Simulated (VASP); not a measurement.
Calculation: PBE GGA, VASP's PBE PAW potentials (set 64) (plane waves; VASP).

VASP ran on this input.

### KPOINTS
```
kpoints
0
Gamma
 9 9 9
0 0 0
```

INCAR:
```
# general
SYSTEM = K
PREC   = Accurate
ENCUT  = 400
LREAL  = .FALSE.
LASPH  = .TRUE.

# electronic loop
EDIFF  = 1E-6
NELM   = 100
ALGO   = Normal

# smearing
ISMEAR = 2
SIGMA  = 0.02

# functional
GGA    = PE

# ions
ISIF   = 2

# output
LWAVE  = .FALSE.
LCHARG = .FALSE.
```

File POSCAR:
```
K
1
   -2.7128740000     2.6689830000     2.5609260000
    2.7128740000    -2.6689830000     2.5609260000
    2.7128740000     2.6689830000    -2.5609260000
K
1
Direct
  0.0000000000   0.0000000000   0.0000000000
```

POTCAR, in this order: K_sv (PBE.64 set). Program: vasp_std.

Question: Predict the energy per atom (σ→0), band gap (on the k-mesh).

Answer: 
```yaml
energy per atom (σ→0): -1.050 eV/atom
band gap (on the k-mesh): none (metal, semimetal or under 0.01 eV)
```

**OSZICAR**
```
...
DAV:   4    -0.104916417045E+01   -0.18959E-01   -0.18958E-01  3048   0.318E+00
DAV:   5    -0.104935250955E+01   -0.18834E-03   -0.18834E-03  3504   0.223E-01    0.198E+00
DAV:   6    -0.104944862895E+01   -0.96119E-04   -0.13435E-03  3240   0.272E-01    0.123E+00
DAV:   7    -0.104978190543E+01   -0.33328E-03   -0.28874E-03  3224   0.386E-01    0.563E-02
DAV:   8    -0.104984161441E+01   -0.59709E-04   -0.13369E-04  2928   0.159E-01    0.162E-02
DAV:   9    -0.104985160696E+01   -0.99925E-05   -0.15140E-05  3248   0.294E-02    0.442E-03
DAV:  10    -0.104985163247E+01   -0.25515E-07   -0.12276E-06  2848   0.911E-03
   1 F= -.10498516E+01 E0= -.10498305E+01  d E =-.843779E-04
```

The compound is K in the bcc structure. The cell was not relaxed at this level, and its lattice is strained from cubic bcc to body-centred orthorhombic (Immm). The run is one of a series of settings (ISMEAR = 2, SIGMA = 0.02 against the base run), some of them coarse on purpose.
